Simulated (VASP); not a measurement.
A convergence study with VASP on Re (hcp): one setting is varied, all else stays as given below, so the limit is that of these other settings.

```
CELL_PARAMETERS angstrom
      1.38000    -2.39023     0.00000
      1.38000     2.39023     0.00000
      0.00000     0.00000     4.46000
ATOMIC_POSITIONS crystal
  Re 0.33333 0.66667 0.25000
  Re 0.66667 0.33333 0.75000
```

Level of theory: PBEsol GGA, VASP's PBE PAW potentials (set 64) (plane waves; VASP 6.6.1). The tightest run used: 550 eV cut-off, 19×19×10 Monkhorst-Pack mesh, first-order Methfessel-Paxton smearing of 0.10 eV, potentials Re.

Question: The settings run are 1×1×1 mesh; 2×2×1 mesh; 3×3×2 mesh; 4×4×2 mesh; 5×5×3 mesh; 6×6×3 mesh; 7×7×4 mesh; 8×8×4 mesh; 9×9×5 mesh; 10×10×5 mesh; 11×11×6 mesh; 12×12×6 mesh; 13×13×7 mesh; 14×14×7 mesh; 15×15×8 mesh; 16×16×8 mesh; 17×17×9 mesh; 18×18×10 mesh; 19×19×10 mesh. From which on does the stress (every component) stay within 0.5 GPa of the tightest run?

Answer: From 14×14×7 mesh on: it is off by 0.03 there and by no more than 0.5 in any finer run, while 13×13×7 mesh is off by 0.90.
| setting | E (eV/atom) | pressure (GPa) | irreducible k-points | difference judged (GPa) |
|---|---|---|---|---|
| 1×1×1 mesh | -11.5829 | 40.32 | 1 | 115.69 |
| 2×2×1 mesh | -13.2834 | 0.01 | 2 | 32.66 |
| 3×3×2 mesh | -13.2065 | 2.90 | 3 | 10.87 |
| 4×4×2 mesh | -13.3791 | -3.65 | 6 | 2.40 |
| 5×5×3 mesh | -13.3877 | -6.38 | 10 | 8.90 |
| 6×6×3 mesh | -13.3934 | -4.89 | 24 | 1.54 |
| 7×7×4 mesh | -13.3884 | -4.08 | 16 | 0.83 |
| 8×8×4 mesh | -13.3793 | -4.10 | 40 | 0.37 |
| 9×9×5 mesh | -13.3625 | -4.15 | 36 | 1.57 |
| 10×10×5 mesh | -13.3731 | -4.46 | 90 | 1.01 |
| 11×11×6 mesh | -13.3708 | -4.10 | 48 | 0.74 |
| 12×12×6 mesh | -13.3715 | -4.33 | 126 | 0.70 |
| 13×13×7 mesh | -13.3667 | -4.32 | 84 | 0.90 |
| 14×14×7 mesh | -13.3687 | -4.22 | 224 | 0.03 |
| 15×15×8 mesh | -13.3690 | -4.25 | 108 | 0.43 |
| 16×16×8 mesh | -13.3682 | -4.22 | 288 | 0.46 |
| 17×17×9 mesh | -13.3682 | -4.18 | 165 | 0.11 |
| 18×18×10 mesh | -13.3678 | -4.20 | 450 | 0.07 |
| 19×19×10 mesh | -13.3670 | -4.20 | 200 | 0.00 |

The compound is Re in the hcp structure. The cell was not relaxed at this level.
